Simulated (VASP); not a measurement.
Level of theory: optB88-vdW, VASP's PBE PAW potentials (set 64) (plane waves; VASP).

VASP input:

### INCAR
```
PARAM2 = 0.22
SIGMA = 0.05   # width (eV)
AGGAC = 0.0
ENCUT = 520
ICHARG = 11
LREAL = .FALSE.   # projection in real space or not
GGA = BO
ALGO = Normal   # blocked Davidson
ISMEAR = 0   # Gaussian
LORBIT = 11
PARAM1 = 0.1833333333
LCHARG = .FALSE.
PREC = Accurate
EDIFF = 1E-7
LASPH = .TRUE.   # aspherical one-centre terms
LUSE_VDW = .TRUE.
LWAVE = .FALSE.
SYSTEM = Mg2Si
NELM = 100   # most electronic steps
```

**KPOINTS**
```
k-points along high-symmetry lines
15
Line-mode
Reciprocal
  0.000000   0.000000   0.000000 ! GAMMA
  0.500000   0.000000   0.500000 ! X

  0.500000   0.000000   0.500000 ! X
  0.625000   0.250000   0.625000 ! U

  0.375000   0.375000   0.750000 ! K
  0.000000   0.000000   0.000000 ! GAMMA

  0.000000   0.000000   0.000000 ! GAMMA
  0.500000   0.500000   0.500000 ! L

  0.500000   0.500000   0.500000 ! L
  0.500000   0.250000   0.750000 ! W

  0.500000   0.250000   0.750000 ! W
  0.500000   0.000000   0.500000 ! X
```

### POSCAR
```
Mg2Si
1
    0.0000000000     3.1704566907     3.1704566907
    3.1704566907     0.0000000000     3.1704566907
    3.1704566907     3.1704566907    -0.0000000000
Mg Si
2 1
Direct
  0.2500000000   0.2500000000   0.2500000000
  0.7500000000   0.7500000000   0.7500000000
  0.0000000000   0.0000000000   0.0000000000
```

POTCAR, in this order: Mg Si (PBE.64 set). Program: vasp_std. Read from the step before: CHGCAR.

Output of the run:

OUTCAR:
```
 ion  position               nearest neighbor table
   1  0.250  0.250  0.250-   3 2.75   3 2.75   3 2.75   3 2.75   2 3.17   2 3.17   2 3.17   2 3.17
                             2 3.17   2 3.17
   2  0.750  0.750  0.750-   3 2.75   3 2.75   3 2.75   3 2.75   1 3.17   1 3.17   1 3.17   1 3.17
                             1 3.17   1 3.17
   3  0.000  0.000  0.000-   2 2.75   2 2.75   2 2.75   1 2.75   2 2.75   1 2.75   1 2.75   1 2.75
  LATTYP: Found a face centered cubic cell.
 ALAT       =     6.3409133814
 Subroutine PRICEL returns:
 Original cell was already a primitive cell.
 Subroutine GETGRP returns: Found 48 space group operations
The static configuration has the point symmetry O_h .
The dynamic configuration has the point symmetry O_h .
 Subroutine INISYM returns: Found 48 space group operations
   k-points           NKPTS =     90   k-points in BZ     NKDIM =     90   number of bands    NBANDS=      8
   number of dos      NEDOS =    301   number of ions     NIONS =      3
   total plane-waves  NPLWV =  46656
   dimension x,y,z NGX =    36 NGY =   36 NGZ =   36
   dimension x,y,z NGXF=    72 NGYF=   72 NGZF=   72
   ions per type =               2   1
   PREC   = accura    normal or accurate (medium, high low for compatibility)
   ISTART =      0    job   : 0-new  1-cont  2-samecut
   ICHARG =     11    charge: 1-file 2-atom 10-const
   ISPIN  =      1    spin polarized calculation?
   LNONCOLLINEAR =      F non collinear calculations
...
```

### OSZICAR
```
       N       E                     dE             d eps       ncg     rms          rms(c)
DAV:   1     0.102823761973E+02    0.10282E+02   -0.27913E+03  1440   0.716E+02
DAV:   2    -0.313596561796E+01   -0.13418E+02   -0.12979E+02  1920   0.623E+01
DAV:   3    -0.352360938579E+01   -0.38764E+00   -0.36206E+00  1936   0.108E+01
DAV:   4    -0.352581109364E+01   -0.22017E-02   -0.22017E-02  2216   0.871E-01
DAV:   5    -0.352581995539E+01   -0.88618E-05   -0.88618E-05  2160   0.393E-02
DAV:   6    -0.352581998397E+01   -0.28573E-07   -0.27863E-07  2192   0.207E-03
   1 F= -.35258200E+01 E0= -.35258199E+01  d E =-.862459E-07
```

### OUTCAR
```
 val. band max:        3.5680809044   @ k =   0.0000   0.0000   0.0000

 cond. band min:       3.8942364250   @ k =   0.5000   0.0000   0.5000



 k-point     1 :       0.0000    0.0000    0.0000
  band No.  band energies     occupation
      1      -5.5363      2.00000
      2       3.5681      2.00000
      3       3.5681      2.00000
      4       3.5681      2.00000
      5       5.5201      0.00000
      6       6.1992      0.00000
      7       6.1992      0.00000
      8       6.1992      0.00000

 k-point     2 :       0.0357    0.0000    0.0357
  band No.  band energies     occupation
      1      -5.5210      2.00000
      2       3.4499      2.00000
      3       3.5163      2.00000
      4       3.5163      2.00000
      5       5.6465      0.00000
      6       6.1467      0.00000
      7       6.2725      0.00000
      8       6.2725      0.00000

 k-point     3 :       0.0714    0.0000    0.0714
  band No.  band energies     occupation
      1      -5.4751      2.00000
      2       3.1603      2.00000
      3       3.3769      2.00000
      4       3.3769      2.00000
      5       5.9522      0.00000
      6       6.0023      0.00000
      7       6.4757      0.00000
      8       6.4757      0.00000

 k-point     4 :       0.1071    0.0000    0.1071
  band No.  band energies     occupation
      1      -5.3991      2.00000
      2       2.7920      2.00000
      3       3.1836      2.00000
      4       3.1836      2.00000
      5       5.7956      0.00000
      6       6.3042      0.00000
      7       6.7740      0.00000
      8       6.7740      0.00000

 k-point     5 :       0.1429    0.0000    0.1429
  band No.  band energies     occupation
      1      -5.2938      2.00000
      2       2.3933      2.00000
      3       2.9660      2.00000
      4       2.9660      2.00000
      5       5.5562      0.00000
      6       6.5016      0.00000
      7       7.1356      0.00000
      8       7.1356      0.00000
...
```

The density is held fixed in this step, so its total energy and stress have no physical meaning.

The compound is Mg2Si in the antifluorite structure. It was relaxed first.
